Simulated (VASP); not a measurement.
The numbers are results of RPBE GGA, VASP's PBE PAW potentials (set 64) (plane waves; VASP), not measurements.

Input for VASP

### KPOINTS
```
Automatic
0
G
9 9 6
0 0 0
```

### INCAR
```
SYSTEM = PtTe2
PREC = Accurate
ENCUT = 520
EDIFF = 1E-7
NELM = 100
ALGO = Normal
LREAL = .FALSE.
LASPH = .TRUE.
ISMEAR = 1
SIGMA = 0.1
GGA = RP
LMAXMIX = 6
LWAVE = .FALSE.
LCHARG = .FALSE.
ISIF = 4
IBRION = 2
NSW = 30
EDIFFG = -0.01
```

File POSCAR:
```
PtTe2
1
    2.0908697014    -3.6214921501     0.0000000000
    2.0908697014     3.6214921501     0.0000000000
    0.0000000000     0.0000000000     5.7864283509
Te Pt
2 1
Direct
  0.3333330000   0.6666670000   0.2411895579
  0.6666670000   0.3333330000   0.7588104421
  0.0000000000   0.0000000000   0.0000000000
```

POTCAR, in this order: Te Pt (PBE.64 set). Program: vasp_std.

What VASP printed:

OSZICAR:
```
       N       E                     dE             d eps       ncg     rms          rms(c)
DAV:   1     0.108873307779E+03    0.10887E+03   -0.91967E+03  1868   0.123E+03
DAV:   2    -0.784934245136E+01   -0.11672E+03   -0.11406E+03  2462   0.207E+02
DAV:   3    -0.124055192382E+02   -0.45562E+01   -0.45215E+01  2231   0.448E+01
DAV:   4    -0.124770425052E+02   -0.71523E-01   -0.71515E-01  2721   0.582E+00
DAV:   5    -0.124774543604E+02   -0.41186E-03   -0.41182E-03  2399   0.394E-01    0.102E+01
DAV:   6    -0.122812366574E+02    0.19622E+00   -0.24865E+00  1916   0.146E+01    0.700E+00
DAV:   7    -0.121509547338E+02    0.13028E+00   -0.59293E-01  1888   0.784E+00    0.330E+00
DAV:   8    -0.121357215609E+02    0.15233E-01   -0.75760E-02  1986   0.209E+00    0.821E-01
DAV:   9    -0.121335129925E+02    0.22086E-02   -0.12212E-02  2210   0.108E+00    0.414E-01
DAV:  10    -0.121340272205E+02   -0.51423E-03   -0.19162E-03  2119   0.322E-01    0.916E-02
DAV:  11    -0.121340014228E+02    0.25798E-04   -0.25417E-04  2385   0.150E-01    0.390E-02
DAV:  12    -0.121340210329E+02   -0.19610E-04   -0.52337E-05  2007   0.520E-02    0.351E-02
DAV:  13    -0.121340283362E+02   -0.73032E-05   -0.11803E-05  2294   0.231E-02    0.844E-03
DAV:  14    -0.121340288227E+02   -0.48653E-06   -0.20362E-06  2133   0.125E-02    0.204E-03
DAV:  15    -0.121340293689E+02   -0.54624E-06   -0.91627E-07  2196   0.614E-03    0.267E-03
DAV:  16    -0.121340293694E+02   -0.45907E-09   -0.12084E-08  1595   0.729E-04
   1 F= -.12134029E+02 E0= -.12133260E+02  d E =-.121340E+02
       N       E                     dE             d eps       ncg     rms          rms(c)
DAV:   1    -0.121679499076E+02   -0.33921E-01   -0.14701E+00  1867   0.756E+00    0.106E+00
DAV:   2    -0.121655975753E+02    0.23523E-02   -0.43717E-02  2021   0.150E+00    0.364E-01
DAV:   3    -0.121643692809E+02    0.12283E-02   -0.25342E-03  2302   0.446E-01    0.200E-01
DAV:   4    -0.121639770366E+02    0.39224E-03   -0.14977E-03  1972   0.285E-01    0.157E-01
DAV:   5    -0.121639459912E+02    0.31045E-04   -0.32671E-04  2098   0.169E-01    0.419E-02
DAV:   6    -0.121639593310E+02   -0.13340E-04   -0.35604E-05  2007   0.446E-02    0.216E-02
DAV:   7    -0.121639623258E+02   -0.29948E-05   -0.40700E-06  2231   0.148E-02    0.301E-03
DAV:   8    -0.121639622795E+02    0.46330E-07   -0.17248E-07  1843   0.327E-03
   2 F= -.12163962E+02 E0= -.12163191E+02  d E =-.299329E-01
       N       E                     dE             d eps       ncg     rms          rms(c)
DAV:   1    -0.122164240845E+02   -0.52462E-01   -0.67970E+00  1860   0.163E+01    0.246E+00
DAV:   2    -0.122055170431E+02    0.10907E-01   -0.20391E-01  2028   0.325E+00    0.815E-01
DAV:   3    -0.121997686327E+02    0.57484E-02   -0.11283E-02  2394   0.929E-01    0.440E-01
DAV:   4    -0.121977870036E+02    0.19816E-02   -0.73209E-03  2000   0.607E-01    0.349E-01
DAV:   5    -0.121976813740E+02    0.10563E-03   -0.14100E-03  2105   0.346E-01    0.990E-02
DAV:   6    -0.121977422122E+02   -0.60838E-04   -0.15660E-04  2044   0.938E-02    0.552E-02
DAV:   7    -0.121977570419E+02   -0.14830E-04   -0.24680E-05  2203   0.380E-02    0.797E-03
DAV:   8    -0.121977579341E+02   -0.89221E-06   -0.10405E-06  2421   0.729E-03    0.508E-03
DAV:   9    -0.121977589215E+02   -0.98734E-06   -0.12185E-06  2070   0.742E-03    0.203E-03
DAV:  10    -0.121977588348E+02    0.86649E-07   -0.32416E-08  1826   0.145E-03
   3 F= -.12197759E+02 E0= -.12197342E+02  d E =-.637295E-01
       N       E                     dE             d eps       ncg     rms          rms(c)
DAV:   1    -0.122003145265E+02   -0.25556E-02   -0.43159E-01  1860   0.406E+00    0.628E-01
DAV:   2    -0.121994202467E+02    0.89428E-03   -0.13155E-02  1993   0.840E-01    0.203E-01
DAV:   3    -0.121990426197E+02    0.37763E-03   -0.82256E-04  2394   0.252E-01    0.112E-01
DAV:   4    -0.121989256540E+02    0.11697E-03   -0.46143E-04  2000   0.153E-01    0.926E-02
DAV:   5    -0.121989210274E+02    0.46265E-05   -0.96098E-05  2105   0.896E-02    0.242E-02
DAV:   6    -0.121989267197E+02   -0.56923E-05   -0.10882E-05  1972   0.246E-02    0.120E-02
DAV:   7    -0.121989281648E+02   -0.14452E-05   -0.16487E-06  2266   0.993E-03    0.145E-03
DAV:   8    -0.121989280794E+02    0.85462E-07   -0.53794E-08  1693   0.188E-03
   4 F= -.12198928E+02 E0= -.12198532E+02  d E =-.648987E-01
       N       E                     dE             d eps       ncg     rms          rms(c)
DAV:   1    -0.122310763525E+02   -0.32148E-01   -0.13617E+00  1888   0.818E+00    0.130E+00
DAV:   2    -0.122107523375E+02    0.20324E-01   -0.65261E-02  2014   0.201E+00    0.660E-01
DAV:   3    -0.122068130913E+02    0.39392E-02   -0.85218E-03  2301   0.827E-01    0.321E-01
DAV:   4    -0.122054287011E+02    0.13844E-02   -0.42869E-03  2042   0.465E-01    0.286E-01
DAV:   5    -0.122053646754E+02    0.64026E-04   -0.70672E-04  2140   0.230E-01    0.530E-02
DAV:   6    -0.122053977861E+02   -0.33111E-04   -0.65138E-05  2161   0.552E-02    0.235E-02
DAV:   7    -0.122054033292E+02   -0.55431E-05   -0.51833E-06  2371   0.152E-02    0.134E-02
DAV:   8    -0.122054056847E+02   -0.23555E-05   -0.34783E-06  2112   0.133E-02    0.299E-03
DAV:   9    -0.122054062883E+02   -0.60358E-06   -0.61506E-07  2385   0.531E-03    0.776E-04
DAV:  10    -0.122054064034E+02   -0.11509E-06   -0.14352E-07  1921   0.244E-03    0.802E-04
DAV:  11    -0.122054064154E+02   -0.11979E-07   -0.23108E-08  1693   0.101E-03
   5 F= -.12205406E+02 E0= -.12205069E+02  d E =-.647834E-02
       N       E                     dE             d eps       ncg     rms          rms(c)
DAV:   1    -0.122140996232E+02   -0.86932E-02   -0.41539E-01  1888   0.452E+00    0.706E-01
DAV:   2    -0.122079522181E+02    0.61474E-02   -0.19383E-02  2035   0.109E+00    0.350E-01
DAV:   3    -0.122067606640E+02    0.11916E-02   -0.25544E-03  2308   0.449E-01    0.173E-01
DAV:   4    -0.122063501724E+02    0.41049E-03   -0.12702E-03  2063   0.254E-01    0.152E-01
DAV:   5    -0.122063329912E+02    0.17181E-04   -0.21167E-04  2175   0.126E-01    0.268E-02
DAV:   6    -0.122063431952E+02   -0.10204E-04   -0.19144E-05  2140   0.301E-02    0.125E-02
DAV:   7    -0.122063449790E+02   -0.17838E-05   -0.14145E-06  2399   0.800E-03    0.738E-03
DAV:   8    -0.122063459182E+02   -0.93924E-06   -0.11342E-06  2105   0.757E-03    0.147E-03
DAV:   9    -0.122063461125E+02   -0.19430E-06   -0.15499E-07  2109   0.274E-03    0.402E-04
DAV:  10    -0.122063461604E+02   -0.47902E-07   -0.55497E-08  1575   0.158E-03
   6 F= -.12206346E+02 E0= -.12206080E+02  d E =-.741808E-02
```

OUTCAR:
```
------------------------ aborting loop because EDIFF is reached ----------------------------------------
  FORCE on cell =-STRESS in cart. coord.  units (eV):
  Direction    XX          YY          ZZ          XY          YZ          ZX
  --------------------------------------------------------------------------------------
  Total        0.2883361      0.2883360      0.2822506     -0.0000000      0.0000000      0.0000000
  in kB        5.2717455      5.2717448      5.1604837     -0.0000000      0.0000000      0.0000000
  external PRESSURE =       5.2346580 kB  Pullay stress =       0.0000000 kB
  volume of cell :       87.63
      direct lattice vectors                 reciprocal lattice vectors
     2.035096273 -3.524889888 -0.000000000     0.245688623 -0.141848403  0.000000000
     2.035096273  3.524889888 -0.000000000     0.245688623  0.141848403  0.000000000
     0.000000000  0.000000000  6.107937490     0.000000000  0.000000000  0.163721387
  FREE ENERGIE OF THE ION-ELECTRON SYSTEM (eV)
  ---------------------------------------------------
  free  energy   TOTEN  =       -12.2063461604 eV

  energy  without entropy=      -12.2055483461  energy(sigma->0) =      -12.20608022

 reached required accuracy - stopping structural energy minimisation
```
(Selected blocks of OUTCAR.)

### CONTCAR
```
PtTe2
   1.00000000000000
     2.0350962728294419   -3.5248898876839125   -0.0000000000000000
     2.0350962728294419    3.5248898876839125   -0.0000000000000000
     0.0000000000000000    0.0000000000000000    6.1079374897601904
  Te              Pt
     2     1
Direct
     0.3333330000000032    0.6666669999999968    0.2257342849404925
     0.6666669999999968    0.3333330000000032    0.7742657150595075
     0.0000000000000000    0.0000000000000000    0.0000000000000000
```

The compound is PtTe2 in the 1T layered structure. This cell is one point of a volume scan, at 1.06 of the reference volume. Symmetry was kept, so distortions that lower it aren't found.
